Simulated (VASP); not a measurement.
Calculation: PBE GGA, VASP's PBE PAW potentials (set 64) (plane waves; VASP).

The input files of a VASP run:

File KPOINTS:
```
Automatic mesh
0
Gamma
1 1 1
0 0 0
```

### POSCAR
```
Al36N35
1
    4.6932676572    -8.1289780182     0.0000000000
    4.6932676572     8.1289780182     0.0000000000
    0.0000000000     0.0000000000    10.0192026154
Al N
36 35
Direct
  0.2222220000   0.1111110000   0.2500000000
  0.1111110000   0.2222220000   0.0000000000
  0.2222220000   0.1111110000   0.7500000000
  0.1111110000   0.2222220000   0.5000000000
  0.2222220000   0.4444440000   0.2500000000
  0.1111110000   0.5555560000   0.0000000000
  0.2222220000   0.4444440000   0.7500000000
  0.1111110000   0.5555560000   0.5000000000
  0.2222220000   0.7777780000   0.2500000000
  0.1111110000   0.8888890000   0.0000000000
  0.2222220000   0.7777780000   0.7500000000
  0.1111110000   0.8888890000   0.5000000000
  0.5555560000   0.1111110000   0.2500000000
  0.4444440000   0.2222220000   0.0000000000
  0.5555560000   0.1111110000   0.7500000000
  0.4421210000   0.2199670000   0.4967400000
  0.5545620000   0.4382530000   0.2461940000
  0.4444440000   0.5555560000   0.0000000000
  0.5566040000   0.4473730000   0.7451410000
  0.4394290000   0.5499830000   0.5036110000
  0.5555560000   0.7777780000   0.2500000000
  0.4444440000   0.8888890000   0.0000000000
  0.5555560000   0.7777780000   0.7500000000
  0.4444440000   0.8888890000   0.5000000000
  0.8888890000   0.1111110000   0.2500000000
  0.7777780000   0.2222220000   0.0000000000
  0.8888890000   0.1111110000   0.7500000000
  0.7777780000   0.2222220000   0.5000000000
  0.8888890000   0.4444440000   0.2500000000
  0.7777780000   0.5555560000   0.0000000000
  0.8888890000   0.4444440000   0.7500000000
  0.7759910000   0.5536610000   0.5039810000
  0.8888890000   0.7777780000   0.2500000000
  0.7777780000   0.8888890000   0.0000000000
  0.8888890000   0.7777780000   0.7500000000
  0.7777780000   0.8888890000   0.5000000000
  0.2239540000   0.1172040000   0.4367780000
  0.1111110000   0.2222220000   0.1910000000
  0.2222220000   0.1111110000   0.9410000000
  0.1111110000   0.2222220000   0.6910000000
  0.2173680000   0.4446610000   0.4371080000
  0.1111110000   0.5555560000   0.1910000000
  0.2222220000   0.4444440000   0.9410000000
  0.1111110000   0.5555560000   0.6910000000
  0.2222220000   0.7777780000   0.4410000000
  0.1111110000   0.8888890000   0.1910000000
  0.2222220000   0.7777780000   0.9410000000
  0.1111110000   0.8888890000   0.6910000000
  0.5575100000   0.1174250000   0.4372910000
  0.4426550000   0.2156580000   0.1906660000
  0.5555560000   0.1111110000   0.9410000000
  0.4463840000   0.2262090000   0.6916480000
  0.4453200000   0.5515620000   0.1958370000
  0.5555560000   0.4444440000   0.9410000000
  0.4493390000   0.5551030000   0.6909750000
  0.5617150000   0.7803780000   0.4381830000
  0.4444440000   0.8888890000   0.1910000000
  0.5555560000   0.7777780000   0.9410000000
  0.4444440000   0.8888890000   0.6910000000
  0.8888890000   0.1111110000   0.4410000000
  0.7777780000   0.2222220000   0.1910000000
  0.8888890000   0.1111110000   0.9410000000
  0.7777780000   0.2222220000   0.6910000000
  0.8895710000   0.4393960000   0.4370230000
  0.7844050000   0.5568580000   0.1910900000
  0.8888890000   0.4444440000   0.9410000000
  0.7727460000   0.5508720000   0.6944880000
  0.8843200000   0.7746390000   0.4412720000
  0.7777780000   0.8888890000   0.1910000000
  0.8888890000   0.7777780000   0.9410000000
  0.7777780000   0.8888890000   0.6910000000
```

INCAR:
```
SYSTEM = Al36N35
PREC = Normal
ENCUT = 400
EDIFF = 1E-5
NELM = 100
ALGO = Fast
LREAL = Auto
LASPH = .TRUE.
ISMEAR = 0
SIGMA = 0.05
GGA = PE
LWAVE = .TRUE.
LCHARG = .FALSE.
NELMIN = 4
ISYM = 0
NELECT = 282.0
ISPIN = 2
NUPDOWN = 2
MAGMOM = 71*0.0282
LORBIT = 10
IBRION = 2
ISIF = 2
NSW = 60
EDIFFG = -0.03
```

POTCAR, in this order: Al N (PBE.64 set). Program: vasp_gam.

The run wrote:

**OSZICAR**
```
...
RMM:   4    -0.525553793277E+03   -0.17567E-03   -0.15266E-03   714   0.800E-02    0.461E-02
RMM:   5    -0.525553830012E+03   -0.36735E-04   -0.33475E-04   755   0.361E-02    0.278E-02
RMM:   6    -0.525553830087E+03   -0.74349E-07   -0.64051E-05   585   0.161E-02
  14 F= -.52555383E+03 E0= -.52555383E+03  d E =-.747780E-02  mag=     2.0000
       N       E                     dE             d eps       ncg     rms          rms(c)
DAV:   1    -0.525554215383E+03   -0.38537E-03   -0.39800E-01   768   0.163E+00    0.110E-01
RMM:   2    -0.525554665005E+03   -0.44962E-03   -0.61548E-03   712   0.179E-01    0.601E-02
RMM:   3    -0.525554630136E+03    0.34869E-04   -0.85793E-04   714   0.667E-02    0.365E-02
RMM:   4    -0.525554656020E+03   -0.25884E-04   -0.25069E-04   711   0.327E-02    0.197E-02
RMM:   5    -0.525554661484E+03   -0.54638E-05   -0.54180E-05   557   0.147E-02
  15 F= -.52555466E+03 E0= -.52555466E+03  d E =-.830920E-02  mag=     2.0000
       N       E                     dE             d eps       ncg     rms          rms(c)
DAV:   1    -0.525558472207E+03   -0.38162E-02   -0.25658E+00   712   0.410E+00    0.283E-01
RMM:   2    -0.525561785079E+03   -0.33129E-02   -0.40960E-02   712   0.458E-01    0.152E-01
RMM:   3    -0.525561642233E+03    0.14285E-03   -0.53463E-03   716   0.166E-01    0.938E-02
RMM:   4    -0.525561773561E+03   -0.13133E-03   -0.15356E-03   712   0.823E-02    0.471E-02
RMM:   5    -0.525561808074E+03   -0.34513E-04   -0.34697E-04   755   0.370E-02    0.281E-02
RMM:   6    -0.525561809864E+03   -0.17905E-05   -0.56661E-05   578   0.159E-02
  16 F= -.52556181E+03 E0= -.52556181E+03  d E =-.714838E-02  mag=     2.0000
       N       E                     dE             d eps       ncg     rms          rms(c)
DAV:   1    -0.525562043715E+03   -0.23564E-03   -0.62883E-01   712   0.203E+00    0.137E-01
RMM:   2    -0.525562831224E+03   -0.78751E-03   -0.99554E-03   712   0.226E-01    0.736E-02
RMM:   3    -0.525562810600E+03    0.20624E-04   -0.12923E-03   716   0.823E-02    0.459E-02
RMM:   4    -0.525562835590E+03   -0.24990E-04   -0.36070E-04   713   0.403E-02    0.238E-02
RMM:   5    -0.525562843074E+03   -0.74835E-05   -0.80529E-05   633   0.180E-02
  17 F= -.52556284E+03 E0= -.52556284E+03  d E =-.818159E-02  mag=     2.0000
       N       E                     dE             d eps       ncg     rms          rms(c)
DAV:   1    -0.525566104090E+03   -0.32685E-02   -0.28001E+00   712   0.429E+00    0.282E-01
RMM:   2    -0.525569427714E+03   -0.33236E-02   -0.42255E-02   712   0.466E-01    0.146E-01
RMM:   3    -0.525569320694E+03    0.10702E-03   -0.54911E-03   715   0.169E-01    0.891E-02
RMM:   4    -0.525569394512E+03   -0.73819E-04   -0.15466E-03   715   0.824E-02    0.461E-02
RMM:   5    -0.525569424702E+03   -0.30190E-04   -0.34555E-04   759   0.367E-02    0.281E-02
RMM:   6    -0.525569427936E+03   -0.32344E-05   -0.55711E-05   561   0.155E-02
  18 F= -.52556943E+03 E0= -.52556943E+03  d E =-.658486E-02  mag=     2.0000
       N       E                     dE             d eps       ncg     rms          rms(c)
DAV:   1    -0.525569534960E+03   -0.11026E-03   -0.82681E-01   728   0.234E+00    0.151E-01
RMM:   2    -0.525570497109E+03   -0.96215E-03   -0.12399E-02   712   0.252E-01    0.777E-02
RMM:   3    -0.525570477780E+03    0.19328E-04   -0.16035E-03   715   0.918E-02    0.480E-02
RMM:   4    -0.525570492227E+03   -0.14447E-04   -0.43879E-04   714   0.443E-02    0.255E-02
RMM:   5    -0.525570500842E+03   -0.86152E-05   -0.10086E-04   661   0.197E-02    0.154E-02
RMM:   6    -0.525570501831E+03   -0.98944E-06   -0.15611E-05   443   0.827E-03
  19 F= -.52557050E+03 E0= -.52557050E+03  d E =-.765876E-02  mag=     2.0000
       N       E                     dE             d eps       ncg     rms          rms(c)
DAV:   1    -0.525573039812E+03   -0.25390E-02   -0.18899E+00   712   0.354E+00    0.221E-01
RMM:   2    -0.525575075259E+03   -0.20354E-02   -0.28433E-02   712   0.383E-01    0.112E-01
RMM:   3    -0.525575031411E+03    0.43848E-04   -0.35861E-03   715   0.137E-01    0.704E-02
RMM:   4    -0.525575010991E+03    0.20419E-04   -0.99678E-04   712   0.667E-02    0.348E-02
RMM:   5    -0.525575034227E+03   -0.23236E-04   -0.22830E-04   780   0.291E-02    0.218E-02
RMM:   6    -0.525575035966E+03   -0.17389E-05   -0.27664E-05   481   0.119E-02
  20 F= -.52557504E+03 E0= -.52557504E+03  d E =-.453413E-02  mag=     2.0000
       N       E                     dE             d eps       ncg     rms          rms(c)
DAV:   1    -0.525575104076E+03   -0.69849E-04   -0.11250E-01   800   0.865E-01    0.537E-02
RMM:   2    -0.525575225208E+03   -0.12113E-03   -0.17010E-03   712   0.936E-02    0.275E-02
RMM:   3    -0.525575224351E+03    0.85689E-06   -0.21955E-04   715   0.340E-02    0.176E-02
RMM:   4    -0.525575223714E+03    0.63649E-06   -0.60380E-05   610   0.165E-02
  21 F= -.52557522E+03 E0= -.52557522E+03  d E =-.472188E-02  mag=     2.0000
       N       E                     dE             d eps       ncg     rms          rms(c)
DAV:   1    -0.525576737669E+03   -0.15133E-02   -0.10018E+00   712   0.260E+00    0.160E-01
RMM:   2    -0.525577828241E+03   -0.10906E-02   -0.15214E-02   712   0.285E-01    0.825E-02
RMM:   3    -0.525577804769E+03    0.23472E-04   -0.19497E-03   715   0.102E-01    0.528E-02
RMM:   4    -0.525577779456E+03    0.25313E-04   -0.58600E-04   713   0.506E-02    0.249E-02
RMM:   5    -0.525577793231E+03   -0.13775E-04   -0.12548E-04   695   0.217E-02    0.162E-02
RMM:   6    -0.525577794297E+03   -0.10660E-05   -0.17012E-05   445   0.911E-03
  22 F= -.52557779E+03 E0= -.52557779E+03  d E =-.257058E-02  mag=     2.0000
       N       E                     dE             d eps       ncg     rms          rms(c)
DAV:   1    -0.525577842234E+03   -0.49003E-04   -0.45312E-02   800   0.554E-01    0.341E-02
RMM:   2    -0.525577891581E+03   -0.49348E-04   -0.69061E-04   712   0.607E-02    0.176E-02
RMM:   3    -0.525577891030E+03    0.55166E-06   -0.90603E-05   650   0.221E-02    0.114E-02
RMM:   4    -0.525577890211E+03    0.81872E-06   -0.25442E-05   483   0.106E-02
  23 F= -.52557789E+03 E0= -.52557789E+03  d E =-.266650E-02  mag=     2.0000
       N       E                     dE             d eps       ncg     rms          rms(c)
DAV:   1    -0.525578517233E+03   -0.62620E-03   -0.58155E-01   712   0.198E+00    0.125E-01
RMM:   2    -0.525579171088E+03   -0.65386E-03   -0.93552E-03   712   0.224E-01    0.655E-02
RMM:   3    -0.525579155420E+03    0.15668E-04   -0.11657E-03   715   0.793E-02    0.423E-02
RMM:   4    -0.525579132659E+03    0.22761E-04   -0.36037E-04   713   0.397E-02    0.197E-02
RMM:   5    -0.525579140957E+03   -0.82976E-05   -0.74886E-05   591   0.168E-02
  24 F= -.52557914E+03 E0= -.52557914E+03  d E =-.125075E-02  mag=     2.0000
       N       E                     dE             d eps       ncg     rms          rms(c)
DAV:   1    -0.525579141855E+03   -0.91955E-05   -0.12476E-04   744   0.291E-02    0.651E-03
RMM:   2    -0.525579142202E+03   -0.34684E-06   -0.29348E-06   422   0.421E-03    0.425E-03
RMM:   3    -0.525579142203E+03   -0.18608E-08   -0.24597E-07   197   0.177E-03    0.213E-03
RMM:   4    -0.525579142236E+03   -0.32269E-07   -0.27023E-07   170   0.164E-03
  25 F= -.52557914E+03 E0= -.52557914E+03  d E =-.125202E-02  mag=     2.0000
       N       E                     dE             d eps       ncg     rms          rms(c)
DAV:   1    -0.525579567515E+03   -0.42531E-03   -0.28205E-01   716   0.138E+00    0.845E-02
RMM:   2    -0.525579874909E+03   -0.30739E-03   -0.42115E-03   712   0.149E-01    0.425E-02
RMM:   3    -0.525579869530E+03    0.53791E-05   -0.51458E-04   715   0.531E-02    0.271E-02
RMM:   4    -0.525579858991E+03    0.10539E-04   -0.14826E-04   708   0.260E-02    0.136E-02
RMM:   5    -0.525579862330E+03   -0.33390E-05   -0.29692E-05   485   0.112E-02
  26 F= -.52557986E+03 E0= -.52557986E+03  d E =-.720094E-03  mag=     2.0000
```

File OUTCAR:
```
------------------------ aborting loop because EDIFF is reached ----------------------------------------
  FORCE on cell =-STRESS in cart. coord.  units (eV):
  Direction    XX          YY          ZZ          XY          YZ          ZX
  --------------------------------------------------------------------------------------
  Total      -16.5879554    -18.3406958    -24.2628507      1.8069611      2.1481445      3.6005679
  in kB      -34.7639417    -38.4372194    -50.8484806      3.7869098      4.5019395      7.5458326
  external PRESSURE =     -41.3498806 kB  Pullay stress =       0.0000000 kB
  volume of cell :      764.49
      direct lattice vectors                 reciprocal lattice vectors
     4.693267657 -8.128978018  0.000000000     0.106535582 -0.061508347  0.000000000
     4.693267657  8.128978018  0.000000000     0.106535582  0.061508347  0.000000000
     0.000000000  0.000000000 10.019202615     0.000000000  0.000000000  0.099808342
  FREE ENERGIE OF THE ION-ELECTRON SYSTEM (eV)
  ---------------------------------------------------
  free  energy   TOTEN  =      -525.5798623301 eV

  energy  without entropy=     -525.5798623301  energy(sigma->0) =     -525.57986233

 total charge

# of ion       s       p       d       tot
------------------------------------------
    1        0.359   0.432   0.000   0.791
    2        0.359   0.430   0.000   0.789
    3        0.359   0.429   0.000   0.789
    4        0.359   0.430   0.000   0.789
    5        0.358   0.426   0.000   0.784
    6        0.359   0.431   0.000   0.790
    7        0.361   0.436   0.000   0.797
    8        0.359   0.420   0.000   0.779
    9        0.359   0.431   0.000   0.790
   10        0.359   0.431   0.000   0.791
   11        0.359   0.429   0.000   0.788
   12        0.362   0.433   0.000   0.794
   13        0.359   0.432   0.000   0.791
   14        0.363   0.441   0.000   0.804
   15        0.359   0.429   0.000   0.789
   16        0.380   0.404   0.000   0.784
   17        0.380   0.418   0.000   0.798
   18        0.359   0.428   0.000   0.787
   19        0.354   0.424   0.000   0.778
   20        0.381   0.406   0.000   0.787
   21        0.358   0.430   0.000   0.788
   22        0.359   0.431   0.000   0.791
   23        0.360   0.434   0.000   0.795
   24        0.362   0.433   0.000   0.795
   25        0.359   0.430   0.000   0.789
   26        0.359   0.430   0.000   0.789
   27        0.360   0.431   0.000   0.791
   28        0.359   0.430   0.000   0.789
   29        0.358   0.426   0.000   0.784
   30        0.359   0.429   0.000   0.787
   31        0.361   0.436   0.000   0.797
   32        0.381   0.405   0.000   0.786
   33        0.358   0.430   0.000   0.788
   34        0.360   0.433   0.000   0.793
   35        0.360   0.434   0.000   0.795
   36        0.357   0.425   0.000   0.783
   37        1.235   2.582   0.000   3.816
   38        1.228   2.591   0.000   3.819
   39        1.229   2.591   0.000   3.820
   40        1.228   2.594   0.000   3.822
   41        1.232   2.560   0.000   3.793
   42        1.228   2.586   0.000   3.814
   43        1.229   2.596   0.000   3.825
   44        1.228   2.593   0.000   3.821
   45        1.229   2.591   0.000   3.819
   46        1.228   2.593   0.000   3.821
   47        1.228   2.589   0.000   3.817
   48        1.228   2.589   0.000   3.817
   49        1.235   2.582   0.000   3.817
   50        1.239   2.593   0.000   3.832
   51        1.229   2.591   0.000   3.820
   52        1.231   2.557   0.000   3.789
   53        1.233   2.578   0.000   3.811
   54        1.228   2.581   0.000   3.809
   55        1.237   2.588   0.000   3.825
   56        1.234   2.582   0.000   3.817
   57        1.228   2.593   0.000   3.821
   58        1.229   2.596   0.000   3.825
   59        1.228   2.589   0.000   3.817
   60        1.228   2.588   0.000   3.816
   61        1.228   2.591   0.000   3.819
   62        1.228   2.592   0.000   3.820
   63        1.228   2.594   0.000   3.822
   64        1.233   2.560   0.000   3.793
   65        1.233   2.579   0.000   3.811
   66        1.229   2.596   0.000   3.825
   67        1.237   2.587   0.000   3.824
   68        1.234   2.582   0.000   3.817
   69        1.228   2.595   0.000   3.823
   70        1.229   2.596   0.000   3.825
   71        1.228   2.589   0.000   3.816
--------------------------------------------------
tot         56.078 105.946   0.000 162.024

 magnetization (x)

# of ion       s       p       d       tot
------------------------------------------
    1       -0.000  -0.000   0.000  -0.001
    2        0.000   0.000   0.000   0.000
    3        0.001   0.001   0.000   0.002
    4       -0.000   0.000   0.000   0.000
    5       -0.000  -0.000   0.000  -0.000
    6        0.000   0.000   0.000   0.001
    7        0.001   0.002   0.000   0.004
    8        0.004   0.002   0.000   0.006
    9        0.000   0.000   0.000   0.000
   10        0.000   0.000   0.000   0.000
...
```
(Selected blocks of OUTCAR.)

### CONTCAR
```
Al36N35
   1.00000000000000
     4.6932676571999998   -8.1289780181999998    0.0000000000000000
     4.6932676571999998    8.1289780181999998    0.0000000000000000
     0.0000000000000000    0.0000000000000000   10.0192026153999993
  Al              N
    36    35
Direct
     0.2197587962850613    0.1077527218143014    0.2467598622563472
     0.1107596605516687    0.2214074504392639    0.9996066425281718
     0.2217975314721561    0.1124380428160250    0.7471710146534388
     0.1115100406870767    0.2228732958857050    0.5004629679503204
     0.2234425936217153    0.4428447017420909    0.2503146246441752
     0.1108966847708064    0.5549746385206429    0.0026766050712613
     0.2192234850026371    0.4439353219239041    0.7530775921295034
     0.1114378773182525    0.5560413773520668    0.5007784174475653
     0.2216595882934245    0.7762011864543950    0.2493488644750753
     0.1114325307539391    0.8884650887361754    0.9995524038031571
     0.2222359548723284    0.7780201883112280    0.7505498709818476
     0.1113820623364632    0.8879125593965159    0.4998066530428587
     0.5553029363587134    0.1077145032998664    0.2467764420529995
     0.4421872499966603    0.2174773866046242    0.9926934044441530
     0.5572515986614295    0.1124634500581160    0.7471333829239490
     0.4378131980338597    0.2084160701222462    0.4945580006632639
     0.5496097173486643    0.4317547595046010    0.2284567394721742
     0.4437018027814949    0.5554121681725583    0.9971333211788244
     0.5572438393467571    0.4481111511728110    0.7480911351519915
     0.4449303895613301    0.5685050435422415    0.5119752085679969
     0.5558865709231522    0.7759811946822677    0.2481047725352624
     0.4437604842634485    0.8884705815342450    0.9995127992520053
     0.5575094463078442    0.7826623342806569    0.7535035418926896
     0.4433673506766164    0.8879513608352960    0.4997907818997985
     0.8890980399006582    0.1107971369478856    0.2498961081584450
     0.7776026759261422    0.2214026624127876    0.9996071045459172
     0.8893482210465490    0.1120014460550805    0.7502696845063392
     0.7783966043431519    0.2227853558909246    0.5004913910545342
     0.8866231973220666    0.4427848103778234    0.2502432709067045
     0.7785721232479510    0.5554440331101876    0.9970709335242007
     0.8911439821954360    0.4438742510266350    0.7530431700267877
     0.7903410697415122    0.5683798950821412    0.5117369025688439
     0.8872351588045521    0.7759140623814509    0.2480817102963376
     0.7783446665046443    0.8899093973282445    0.0012495647311490
     0.8915381983881766    0.7825840561690743    0.7534233041823775
     0.7786626027823781    0.8904967468389504    0.5005088354307841
     0.2196541725416187    0.1095304727275566    0.4391860016182372
     0.1113283976670150    0.2212179520030448    0.1912568509647775
     0.2207627642767284    0.1099122285121529    0.9373330025897791
     0.1113345991443950    0.2235771317953773    0.6908381881378894
     0.2282441471914488    0.4459996325870008    0.4430611682068869
     0.1101672252799024    0.5531341771112417    0.1943912845278365
     0.2208298510402940    0.4436854242946359    0.9431708630911521
     0.1112073012246113    0.5560435037831802    0.6912572111561507
     0.2220577531823590    0.7772445554938011    0.4412198226276100
     0.1091445502960226    0.8856113990559539    0.1906942093116887
     0.2216388221328805    0.7765912213665230    0.9416332281948154
     0.1121346286275666    0.8899991850085984    0.6903179909471776
     0.5569573197813854    0.1095166385122993    0.4391883452297956
     0.4385487177213505    0.2098074231770372    0.1818333446316169
     0.5560686184466453    0.1099255457924642    0.9372908563752336
     0.4468672462590796    0.2271150014193401    0.6840459428090716
     0.4449550363691799    0.5530487762843184    0.1904951249951315
     0.5547605078882022    0.4427139497599947    0.9409504640282469
     0.4425670625243812    0.5589532883973699    0.6991383184443026
     0.5567809650596408    0.7797307957509539    0.4396148942416291
     0.4436156736236780    0.8856272053767791    0.1906546642938368
     0.5563664220524763    0.7787196255371122    0.9431096408271651
     0.4443197188713730    0.8900549384964678    0.6903247081523765
     0.8901351641998813    0.1131262836249994    0.4413894409322579
     0.7772214606138113    0.2211404524472823    0.1912464582016622
     0.8890136495548401    0.1111128601768393    0.9413242110114244
     0.7788913733608390    0.2235709792221336    0.6908370988720256
     0.8846612023167204    0.4459150771946505    0.4429983910493784
     0.7755014690061132    0.5531188810840930    0.1903206503480019
     0.8896475713073261    0.4436623554653059    0.9431224087286062
     0.7827453032122851    0.5588298738546343    0.6989547927857721
     0.8897244960104023    0.7796300744204294    0.4396370576715697
     0.7778714755798170    0.8885334774161870    0.1921298808073741
     0.8890816626201525    0.7787176288814112    0.9430111863450725
     0.7781797405868642    0.8899235531457763    0.6915912688932649
```

At this cut-off the stress carries a Pulay error, which pulls relaxed volumes low. The cell is charged, with a uniform compensating background. The supercell is sampled at Γ alone, which is coarse: total energies, pressure and levels can be off, energies of defects by several tenths of an eV.

The cell is a supercell with a defect, built from AlN (wurtzite): vac_N, charge +1. NUPDOWN = 2 holds it in a triplet, which is an excited state: the highest filled spin-up level (9.21 eV) lies above the lowest empty spin-down level (7.07 eV). The ground state of this vacancy at charge +1 is a closed-shell singlet, so the energy and relaxed geometry here are not those of the ground state.
